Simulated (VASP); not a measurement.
Method: PBE GGA, VASP's PBE PAW potentials (set 64) (plane waves; VASP).

VASP ran on this input.

POSCAR:
```
SbMo
1
    4.2952080000     0.0000000000     0.0000000000
   -2.1476040000     3.7197590000     0.0000000000
    0.0000000000     0.0000000000     5.9864690000
Mo Sb
2 2
Direct
  0.0000000000   0.0000000000   0.0000000000
  0.0000000000   0.0000000000   0.5000000000
  0.3333330000   0.6666670000   0.2500000000
  0.6666670000   0.3333330000   0.7500000000
```

**INCAR**
```
# general
SYSTEM   = SbMo
PREC     = Accurate
ENCUT    = 300   # plane-wave cut-off (eV)
LREAL    = .FALSE.   # projection in real space or not
LASPH    = .TRUE.

# electronic loop
EDIFF    = 1E-8   # SCF stop (eV)
NELM     = 100   # most electronic steps
ALGO     = Normal
LMAXMIX  = 4   # l cut-off of mixed one-centre charges

# smearing
ISMEAR   = 0
SIGMA    = 0.05   # width (eV)

# functional
GGA      = PE   # PBE

# ions
IBRION   = 8
NSW      = 1   # most ionic steps
ISIF     = 2   # forces and stress, cell fixed

# output
LWAVE    = .FALSE.
LCHARG   = .FALSE.

# other
LEPSILON = .TRUE.
```

**KPOINTS**
```
Automatic mesh
0
gamma
5 5 3
0 0 0
```

POTCAR, in this order: Mo_sv Sb (PBE.64 set). Program: vasp_std.

Output of the run:

**OSZICAR**
```
...
RMM:  13    -0.143414558755E+03   -0.11385E-04   -0.69005E-06   836   0.458E-04    0.105E-04
RMM:  14    -0.143414531027E+03    0.27728E-04   -0.10437E-05   738   0.227E-04    0.948E-06
 Linear response DOF=           4
 Linear response progress:
  Degree of freedom:   1/  4
       N       E                     dE             d eps       ncg     rms          rms(c)
RMM:   1    -0.798982665945E+00   -0.79898E+00    0.44018E+00  1158   0.215E+01
RMM:   2    -0.601590897242E+00    0.19739E+00   -0.34125E-01  1628   0.380E+00    0.108E-01
RMM:   3    -0.603036967903E+00   -0.14461E-02   -0.96802E-03  2001   0.532E-01    0.584E-02
RMM:   4    -0.602813917314E+00    0.22305E-03   -0.14872E-03  2334   0.203E-01    0.802E-02
RMM:   5    -0.602763258261E+00    0.50659E-04   -0.31920E-04  2315   0.649E-02    0.485E-02
RMM:   6    -0.602615193332E+00    0.14806E-03   -0.16096E-04  1917   0.445E-02    0.543E-03
RMM:   7    -0.602577593864E+00    0.37599E-04   -0.52023E-05  2346   0.195E-02    0.258E-03
RMM:   8    -0.602565994407E+00    0.11599E-04   -0.30837E-05  2333   0.951E-03    0.770E-04
RMM:   9    -0.602570025112E+00   -0.40307E-05   -0.75636E-06  2406   0.525E-03    0.365E-04
RMM:  10    -0.602575196303E+00   -0.51712E-05   -0.85988E-06  2389   0.323E-03    0.265E-04
RMM:  11    -0.602579289715E+00   -0.40934E-05   -0.10787E-06  2297   0.223E-03    0.110E-04
RMM:  12    -0.602579476570E+00   -0.18685E-06   -0.34987E-06  2395   0.137E-03    0.467E-05
RMM:  13    -0.602579358146E+00    0.11842E-06   -0.35664E-07  2561   0.912E-04    0.457E-05
RMM:  14    -0.602579976829E+00   -0.61868E-06   -0.15581E-06  2383   0.650E-04    0.438E-05
RMM:  15    -0.602581523338E+00   -0.15465E-05   -0.15769E-07  2486   0.619E-04    0.455E-05
 Linear response progress:
  Degree of freedom:   2/  4
       N       E                     dE             d eps       ncg     rms          rms(c)
RMM:   1    -0.836442929678E+00   -0.83644E+00    0.43295E+00   591   0.212E+01
RMM:   2    -0.641922432918E+00    0.19452E+00   -0.33888E-01   804   0.352E+00    0.135E-01
RMM:   3    -0.643001480981E+00   -0.10790E-02   -0.86390E-03   986   0.518E-01    0.865E-02
RMM:   4    -0.643198841891E+00   -0.19736E-03   -0.20077E-03  1104   0.211E-01    0.227E-01
RMM:   5    -0.642453152720E+00    0.74569E-03   -0.78355E-04   968   0.109E-01    0.263E-02
RMM:   6    -0.642293116067E+00    0.16004E-03   -0.28825E-04  1189   0.474E-02    0.116E-02
RMM:   7    -0.642230571557E+00    0.62545E-04   -0.13062E-04  1065   0.248E-02    0.666E-03
RMM:   8    -0.642227560194E+00    0.30114E-05   -0.95355E-05  1152   0.120E-02    0.169E-03
RMM:   9    -0.642243463320E+00   -0.15903E-04   -0.53477E-05  1133   0.656E-03    0.813E-04
RMM:  10    -0.642250103982E+00   -0.66407E-05   -0.28440E-05  1149   0.426E-03    0.365E-04
RMM:  11    -0.642251074239E+00   -0.97026E-06   -0.21901E-05  1132   0.255E-03    0.232E-04
RMM:  12    -0.642253519224E+00   -0.24450E-05   -0.16059E-05  1093   0.179E-03    0.945E-05
RMM:  13    -0.642254876193E+00   -0.13570E-05   -0.12539E-05  1146   0.126E-03    0.539E-05
RMM:  14    -0.642255174753E+00   -0.29856E-06   -0.67355E-06  1175   0.896E-04    0.417E-05
RMM:  15    -0.642255801913E+00   -0.62716E-06   -0.77124E-06  1190   0.651E-04    0.454E-05
RMM:  16    -0.642255885228E+00   -0.83315E-07   -0.33784E-06  1146   0.482E-04    0.362E-05
RMM:  17    -0.642257859361E+00   -0.19741E-05   -0.48135E-06  1380   0.511E-04    0.496E-05
RMM:  18    -0.642256202978E+00    0.16564E-05   -0.10892E-06  1266   0.377E-04    0.302E-05
RMM:  19    -0.642256926340E+00   -0.72336E-06   -0.30139E-06   987   0.239E-04    0.728E-06
RMM:  20    -0.642256670594E+00    0.25575E-06   -0.66599E-07  1178   0.153E-04    0.139E-05
RMM:  21    -0.642256894642E+00   -0.22405E-06   -0.17821E-06  1153   0.124E-04    0.127E-05
RMM:  22    -0.642256783481E+00    0.11116E-06   -0.67219E-07  1210   0.904E-05    0.164E-05
RMM:  23    -0.642256869211E+00   -0.85730E-07   -0.10402E-06  1148   0.733E-05    0.167E-05
RMM:  24    -0.642257040490E+00   -0.17128E-06   -0.60524E-07  1405   0.756E-05    0.728E-06
RMM:  25    -0.642257077902E+00   -0.37413E-07   -0.56502E-07  1250   0.492E-05    0.645E-06
RMM:  26    -0.642257073200E+00    0.47021E-08   -0.41910E-07  1237   0.377E-05    0.697E-06
RMM:  27    -0.642257064747E+00    0.84528E-08   -0.33903E-07   844   0.302E-05    0.819E-06
RMM:  28    -0.642257064135E+00    0.61274E-09   -0.27623E-07   728   0.251E-05    0.876E-06
RMM:  29    -0.642256980835E+00    0.83299E-07   -0.19176E-07  1374   0.284E-05    0.138E-05
RMM:  30    -0.642256911135E+00    0.69701E-07   -0.17679E-07  1378   0.253E-05    0.183E-05
RMM:  31    -0.642256911838E+00   -0.70331E-09   -0.12437E-07  1023   0.176E-05    0.181E-05
RMM:  32    -0.642256955914E+00   -0.44076E-07   -0.12108E-07  1287   0.182E-05    0.157E-05
 Linear response progress:
  Degree of freedom:   3/  4
       N       E                     dE             d eps       ncg     rms          rms(c)
RMM:   1    -0.288771550792E-01   -0.28877E-01   -0.95156E-03  2248   0.114E+00
RMM:   2    -0.250443895541E-01    0.38328E-02   -0.68625E-03  2084   0.276E-01    0.748E-02
RMM:   3    -0.250867173210E-01   -0.42328E-04   -0.99671E-04  2087   0.105E-01    0.439E-02
RMM:   4    -0.251845548869E-01   -0.97838E-04   -0.14988E-04  2104   0.548E-02    0.105E-02
RMM:   5    -0.251873761301E-01   -0.28212E-05   -0.30239E-05  2210   0.164E-02    0.497E-03
RMM:   6    -0.251987356152E-01   -0.11359E-04   -0.43803E-06  2267   0.708E-03    0.125E-03
RMM:   7    -0.252012809372E-01   -0.25453E-05   -0.11477E-06  2380   0.246E-03    0.467E-04
RMM:   8    -0.252027298816E-01   -0.14489E-05   -0.41734E-07  2256   0.808E-04    0.236E-04
RMM:   9    -0.252038522863E-01   -0.11224E-05   -0.86157E-08  2467   0.364E-04    0.502E-05
RMM:  10    -0.252039363921E-01   -0.84106E-07   -0.70347E-08  2493   0.127E-04    0.220E-05
RMM:  11    -0.252040042034E-01   -0.67811E-07   -0.25180E-08  2548   0.594E-05    0.720E-06
RMM:  12    -0.252040190560E-01   -0.14853E-07   -0.40029E-08  2581   0.322E-05    0.254E-06
RMM:  13    -0.252040160136E-01    0.30424E-08   -0.46579E-08  2603   0.214E-05    0.173E-06
 Linear response progress:
  Degree of freedom:   4/  4
       N       E                     dE             d eps       ncg     rms          rms(c)
RMM:   1    -0.353929516291E-01   -0.35393E-01    0.51507E-03  1138   0.114E+00
RMM:   2    -0.337499959134E-01    0.16430E-02   -0.65241E-03   878   0.293E-01    0.431E-01
RMM:   3    -0.127663380668E+00   -0.93913E-01   -0.11942E-01  1287   0.116E+00    0.358E+00
RMM:   4    -0.321372916106E-01    0.95526E-01   -0.77839E-02  1143   0.104E+00    0.138E-01
RMM:   5    -0.323671329539E-01   -0.22984E-03    0.96669E-05   855   0.192E-01    0.381E-02
RMM:   6    -0.326018159497E-01   -0.23468E-03   -0.21093E-05  1000   0.601E-02    0.137E-02
RMM:   7    -0.326708408516E-01   -0.69025E-04   -0.24226E-05   982   0.187E-02    0.745E-03
RMM:   8    -0.326775105339E-01   -0.66697E-05   -0.56364E-06  1067   0.643E-03    0.234E-03
RMM:   9    -0.326802485972E-01   -0.27381E-05    0.11654E-06  1001   0.214E-03    0.575E-04
RMM:  10    -0.326811314026E-01   -0.88281E-06   -0.47148E-07  1026   0.787E-04    0.164E-04
RMM:  11    -0.326814539407E-01   -0.32254E-06   -0.88675E-09  1045   0.310E-04    0.472E-05
RMM:  12    -0.326815254520E-01   -0.71511E-07    0.43587E-09  1096   0.126E-04    0.141E-05
RMM:  13    -0.326815474036E-01   -0.21952E-07   -0.42887E-08  1061   0.533E-05    0.716E-06
RMM:  14    -0.326815496502E-01   -0.22467E-08   -0.68039E-08  1129   0.231E-05    0.209E-06
 Linear response finished
```

**OUTCAR**
```
------------------------ aborting loop because EDIFF is reached ----------------------------------------

 HEAD OF MICROSCOPIC STATIC DIELECTRIC TENSOR (INDEPENDENT PARTICLE, excluding Hartree and local field effects)
 ------------------------------------------------------
          70.127443    -0.000000     0.000000
          -0.000000    70.127434     0.000000
           0.000000    -0.000000   540.329625
 ------------------------------------------------------

 MACROSCOPIC STATIC DIELECTRIC TENSOR (including local field effects in DFT)
 ------------------------------------------------------
          69.702813     0.000000     0.000000
           0.000000    69.702804    -0.000000
           0.000000    -0.000000   537.033228
 ------------------------------------------------------

 PIEZOELECTRIC TENSOR (including local field effects)  for field in x, y, z        (e  Angst)
          XX          YY          ZZ          XY          YZ          ZX
  --------------------------------------------------------------------------------
  x     0.00000     0.00000     0.00000     0.00000     0.00000     0.00000
  y     0.00000     0.00000     0.00000     0.00000     0.00000     0.00000
  z     0.00000     0.00000     0.00000     0.00000     0.00000     0.00000

 PIEZOELECTRIC TENSOR (including local field effects)  for field in x, y, z        (C/m^2)
          XX          YY          ZZ          XY          YZ          ZX
  --------------------------------------------------------------------------------
  x     0.00000     0.00000     0.00000     0.00000     0.00000     0.00000
  y     0.00000     0.00000     0.00000     0.00000     0.00000     0.00000
  z     0.00000     0.00000     0.00000     0.00000     0.00000     0.00000

 BORN EFFECTIVE CHARGES (including local field effects) (in |e|, cummulative output)
 ---------------------------------------------------------------------------------
 ion    1
    1    -4.68384     0.00000     0.00000
    2     0.00000    -4.68384     0.00000
    3     0.00000    -0.00000     4.09314
 ion    2
    1    -4.68384     0.00000     0.00000
    2     0.00000    -4.68384    -0.00000
    3     0.00000     0.00000     4.09314
 ion    3
    1     4.68384     0.00000     0.00000
    2     0.00000     4.68384     0.00000
    3    -0.00000     0.00000    -4.09314
 ion    4
    1     4.68384     0.00000     0.00000
    2     0.00000     4.68384     0.00000
    3     0.00000     0.00000    -4.09314

   1 f  =    4.714707 THz    29.623381 2PiTHz  157.265714 cm-1    19.498455 meV
             X         Y         Z           dx          dy          dz
      0.000000  0.000000  0.000000     0.707107    0.000000    0.000000
      0.000000  0.000000  2.993234    -0.707107   -0.000000   -0.000000
     -0.000002  2.479841  1.496617    -0.000000   -0.000000    0.000000
      2.147606  1.239918  4.489852    -0.000000   -0.000000   -0.000000

   2 f  =    4.714707 THz    29.623379 2PiTHz  157.265704 cm-1    19.498453 meV
             X         Y         Z           dx          dy          dz
      0.000000  0.000000  0.000000     0.000000   -0.707107    0.000000
      0.000000  0.000000  2.993234    -0.000000    0.707107   -0.000000
     -0.000002  2.479841  1.496617     0.000000    0.000000    0.000000
      2.147606  1.239918  4.489852     0.000000    0.000000   -0.000000

   3 f  =    4.677702 THz    29.390871 2PiTHz  156.031358 cm-1    19.345414 meV
             X         Y         Z           dx          dy          dz
      0.000000  0.000000  0.000000     0.528848    0.000000   -0.000000
      0.000000  0.000000  2.993234     0.528848    0.000000    0.000000
     -0.000002  2.479841  1.496617    -0.469382   -0.000000   -0.000000
      2.147606  1.239918  4.489852    -0.469382   -0.000000    0.000000

   4 f  =    4.677702 THz    29.390869 2PiTHz  156.031348 cm-1    19.345413 meV
             X         Y         Z           dx          dy          dz
      0.000000  0.000000  0.000000     0.000000   -0.528848   -0.000000
      0.000000  0.000000  2.993234     0.000000   -0.528848    0.000000
     -0.000002  2.479841  1.496617    -0.000000    0.469382   -0.000000
      2.147606  1.239918  4.489852    -0.000000    0.469382    0.000000

   5 f  =    3.607265 THz    22.665113 2PiTHz  120.325403 cm-1    14.918442 meV
             X         Y         Z           dx          dy          dz
      0.000000  0.000000  0.000000     0.000000   -0.000000   -0.000000
      0.000000  0.000000  2.993234    -0.000000   -0.000000    0.000000
     -0.000002  2.479841  1.496617     0.707107    0.000000   -0.000000
      2.147606  1.239918  4.489852    -0.707107   -0.000000    0.000000

   6 f  =    3.607265 THz    22.665112 2PiTHz  120.325395 cm-1    14.918441 meV
             X         Y         Z           dx          dy          dz
      0.000000  0.000000  0.000000     0.000000   -0.000000   -0.000000
      0.000000  0.000000  2.993234     0.000000   -0.000000    0.000000
     -0.000002  2.479841  1.496617     0.000000   -0.707107   -0.000000
      2.147606  1.239918  4.489852    -0.000000    0.707107    0.000000

   7 f  =    3.442629 THz    21.630678 2PiTHz  114.833755 cm-1    14.237565 meV
             X         Y         Z           dx          dy          dz
      0.000000  0.000000  0.000000     0.000000   -0.000000   -0.000000
      0.000000  0.000000  2.993234     0.000000   -0.000000   -0.000000
     -0.000002  2.479841  1.496617     0.000000   -0.000000    0.707107
      2.147606  1.239918  4.489852    -0.000000    0.000000   -0.707107

   8 f  =    1.501404 THz     9.433600 2PiTHz   50.081452 cm-1     6.209306 meV
             X         Y         Z           dx          dy          dz
      0.000000  0.000000  0.000000     0.000000   -0.000000   -0.521045
      0.000000  0.000000  2.993234     0.000000   -0.000000   -0.521045
     -0.000002  2.479841  1.496617     0.000000   -0.000000    0.478030
      2.147606  1.239918  4.489852     0.000000   -0.000000    0.478030

   9 f/i=    0.000375 THz     0.002357 2PiTHz    0.012515 cm-1     0.001552 meV
             X         Y         Z           dx          dy          dz
      0.000000  0.000000  0.000000     0.031046    0.468354   -0.000000
      0.000000  0.000000  2.993234     0.031046    0.468354   -0.000000
     -0.000002  2.479841  1.496617     0.034980    0.527690   -0.000000
...
```
(Selected blocks of OUTCAR.)

At this cut-off the stress carries a Pulay error, which pulls relaxed volumes low. The run gives a metal (no gap on this mesh), so the finite static dielectric tensors and the Born charges above have no physical meaning: a metal screens a static field completely. Among the modes cut from the list is an imaginary optical one (76 cm-1, the two Mo atoms moving against each other along z), so the structure is unstable in this cell.

The structure was generated: SbMo was put into an ordered model structure, which need not be its known phase. The cell was not relaxed at this level. The k-mesh is coarse (spacing up to 0.35 per Å, 2π included), so the numbers may not be converged in it. The run is one of a series of settings (EDIFF = 1E-8, IBRION = 8, LEPSILON = .TRUE., NSW = 1 against the base run), some of them coarse on purpose.
